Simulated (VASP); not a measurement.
A run of VASP 6.6.1 is set up as follows.

File INCAR:

```
PREC = Accurate
ENCUT = 520
EDIFF = 1E-7
ISMEAR = -1
SIGMA = 0.05
LREAL = F
LASPH = T
NELM = 120
ALGO = Normal
ISIF = 2
LWAVE = F
LCHARG = T
ISPIN = 2
MAGMOM = 1 1 1 1 1 0 0
LORBIT = 11
LMAXMIX = 4
GGA = BO
LUSE_VDW = T
AGGAC = 0.0
PARAM1 = 0.1833333333
PARAM2 = 0.22
LELF = T
LVHAR = T
LVACPOTAV = T
NBANDS = 42
```

The input KPOINTS:

```
regular mesh
0
Gamma
  12 12 1
```

The input POSCAR:

```
Ni5C2
1.0
    2.4920000000      0.0000000000      0.0000000000
   -1.2460000000      2.1581353062      0.0000000000
    0.0000000000      0.0000000000     23.3360000000
Ni C
5 2
Direct
    0.0000000000      0.0000000000      0.2785395955
    0.3333333333      0.6666666667      0.3657010627
    0.6666666667      0.3333333333      0.4528625300
    0.0000000000      0.0000000000      0.5400239973
    0.3333333333      0.6666666667      0.6271854645
    0.3333333333      0.6666666667      0.7214604045
    0.6666666667      0.3333333333      0.7214604045
```

Potentials or basis: VASP PAW PBE potentials, release 64 (Ni, C).

Command:

```sh
$ cat potpaw_PBE.64/Ni/POTCAR potpaw_PBE.64/C/POTCAR > POTCAR
$ mpirun -np 1 vasp_std > vasp.out
```

Q: Estimate the site moments.

A: Ni +0.63, +0.65, +0.61, +0.59, +0.52; C -0.02, +0.03 μB.

Q: Predict the band gap on the k mesh.

A: None (metal or under the smearing width).

Q: Predict the net moment.

A: 2.97 μB per cell.

Q: Predict the largest force.

A: 0.182 eV/Å.

Forces on the atoms (eV/Å):
```
Ni   0.000  0.000  0.182
Ni   0.000  0.000 -0.092
Ni   0.000  0.000  0.020
Ni   0.000  0.000 -0.006
Ni   0.000  0.000 -0.081
C    0.000  0.000 -0.105
C    0.000  0.000  0.082
```

Caveat: the PAW data sets were made with another functional, which shifts forces and pressure a little.

The optB88-vdW single point behind this (7 atoms in its input) needed 14 min of wall time on one MPI rank of AMD EPYC 9R45 (Zen 5). The host was shared, so the time is rough.
